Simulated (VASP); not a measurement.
VASP runs on Ga$_{2}$Cu (space group P4/mmm) share one base input (LDA (Ceperley-Alder, Perdew-Zunger), plane waves, VASP's LDA PAW potentials (set 64)) and change the settings named in each case.

**POSCAR**
```
Ga2Cu
2.799440
  1.0000000000   0.0000000000   0.0000000000
  0.0000000000   1.0000000000   0.0000000000
  0.0000000000   0.0000000000   2.0730360358
Ga Cu
2 1
Cartesian
  0.5000000000   0.5000000000   0.5894056057
  0.5000000000   0.5000000000   1.4836304301
  0.0000000000   0.0000000000   0.0000000000
```

### INCAR
```
ALGO=Normal
EDIFF=1E-6
ENCUT=300
ISIF=2
ISMEAR=0
LASPH=.TRUE.
LCHARG=.FALSE.
LMAXMIX=4
LREAL=.FALSE.
LWAVE=.FALSE.
NELM=100
PREC=Accurate
SIGMA=0.136
SYSTEM=Ga2Cu
```

KPOINTS:
```
K-points
0
Gamma
 8 8 4
0 0 0
```

POTCAR, in this order: Ga_d Cu (LDA.64 set). Program: vasp_std.

```json
[
 {"change": "base run", "E(σ→0) (eV/atom)": "-4.0759", "pressure (GPa)": "-5.48", "largest force (eV/Å)": "0.145", "−TS (eV)": "-0.0088"},
 {"change": "GGA = PS, POTCAR Ga_d Cu (PBE.64 set)", "E(σ→0) (eV/atom)": "-3.7810", "pressure (GPa)": "…", "largest force (eV/Å)": "…", "−TS (eV)": "…"},
 {"change": "GGA_COMPAT = .FALSE., LNONCOLLINEAR = .TRUE., LSORBIT = .TRUE., MAGMOM = 0.0 0.0 0.0 0.0 0.0 0.0 0.0 0.0 0.0, program vasp_ncl", "E(σ→0) (eV/atom)": "-4.0819", "pressure (GPa)": "…", "largest force (eV/Å)": "…", "−TS (eV)": "-0.0088"},
 {"change": "KPOINTS 1×1×1 Γ-centred mesh", "E(σ→0) (eV/atom)": "-6.8699", "pressure (GPa)": "-27.09", "largest force (eV/Å)": "1.700", "−TS (eV)": "-0.0767"}
]
```

Question: Complete the blanks.

Answer: 
- GGA_COMPAT = .FALSE., LNONCOLLINEAR = .TRUE., LSORBIT = .TRUE., MAGMOM = 0.0 0.0 0.0 0.0 0.0 0.0 0.0 0.0 0.0, program vasp_ncl, pressure (GPa): -5.52
- GGA_COMPAT = .FALSE., LNONCOLLINEAR = .TRUE., LSORBIT = .TRUE., MAGMOM = 0.0 0.0 0.0 0.0 0.0 0.0 0.0 0.0 0.0, program vasp_ncl, largest force (eV/Å): 0.144
- GGA = PS, POTCAR Ga_d Cu (PBE.64 set), pressure (GPa): -1.94
- GGA = PS, POTCAR Ga_d Cu (PBE.64 set), largest force (eV/Å): 0.046
- GGA = PS, POTCAR Ga_d Cu (PBE.64 set), −TS (eV): -0.0087

Energies of different potentials or functionals have different zeros.  At 300 eV the pressure can carry a Pulay error.

Left out are runs that ran out of time, are held back, or changed the cell or the kind of run, fixed moments of cells without a moment, rows past the twelfth, gaps on odd meshes, pressures of charged cells and columns that move by less than the noise.

The structure comes from a computed database's Ga2Cu entry (P4/mmm); how it stands against other phases isn't given here. The cell was not relaxed at this level, forces remain on its atoms.
